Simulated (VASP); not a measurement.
Input:

```xyz
2
Lattice="0.0000 3.3269 3.3269 3.3269 0.0000 3.3269 3.3269 3.3269 0.0000" Properties=species:S:1:pos:R:3 pbc="T T T"
Sn     0.0000     0.0000     0.0000
Sn     1.6634     1.6634     1.6634
```

The numbers are results of modified Becke-Johnson potential (mBJ), VASP's PBE PAW potentials (set 64) (plane waves; VASP), not measurements. Numerical set-up: 520 eV cut-off, 6×6×6 Γ-centred mesh, Gaussian smearing of 0.050 eV, potentials Sn_d.

mBJ is a potential without an energy functional, so only the levels count. Spin–orbit coupling was left out; in tin it splits the threefold level at the Fermi level at Γ.

Problem. Give the energies of bands 12 to 17 at the high-symmetry points, in eV from the Fermi level.

Solution. 
```json
[
 {"band": "12", "Γ": "-0.79", "X": "-7.20", "U": "-6.75", "L": "-5.93", "W": "-7.16"},
 {"band": "13", "Γ": "0.00", "X": "-2.23", "U": "-2.97", "L": "-1.06", "W": "-2.69"},
 {"band": "14", "Γ": "0.00", "X": "-2.23", "U": "-1.92", "L": "-1.06", "W": "-2.68"},
 {"band": "15", "Γ": "0.00", "X": "1.20", "U": "1.41", "L": "0.15", "W": "3.38"},
 {"band": "16", "Γ": "2.23", "X": "1.20", "U": "3.45", "L": "3.31", "W": "3.38"},
 {"band": "17", "Γ": "2.23", "X": "7.41", "U": "5.68", "L": "3.31", "W": "4.24"}
]
```

It has no gap at this level: it comes out as a metal or semimetal.

The compound is Sn in the diamond structure, grey tin, stable below 13 °C. It was relaxed first, which changed the volume by +8 %. The cell's shape comes from a PBE relaxation.
